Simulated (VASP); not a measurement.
Given:

```yaml
crystal:
  lattice:
    - [0.00000, 3.08739, 3.08739]
    - [3.08739, 0.00000, 3.08739]
    - [3.08739, 3.08739, 0.00000]
  atoms:
    - { symbol: Pb, position: [0.00000, 0.00000, 0.00000] }
    - { symbol: Se, position: [0.50000, 0.50000, 0.50000] }
```

The numbers are results of r2SCAN meta-GGA, VASP's PBE PAW potentials (set 64) (plane waves; VASP), not measurements. Settings: 400 eV cut-off, 8×8×8 Γ-centred mesh, tetrahedra with Blöchl corrections, potentials Pb_d Se.

Task: The job: PbSe (rock salt), 2 atoms, r2SCAN, static run, 400 eV, 8×8×8 Γ-centred mesh, then bands along a high-symmetry path (six segments of 10 k-points each) in the same run. Roughly how much core time does it take on a busy server core?

Result: About 80 core-seconds (one run on a shared machine, a rough figure). It had 29 irreducible k-points on the mesh, 14 bands, up to 1090 plane waves and 22 electronic steps.

The compound is PbSe in the rock salt structure. It was relaxed first.
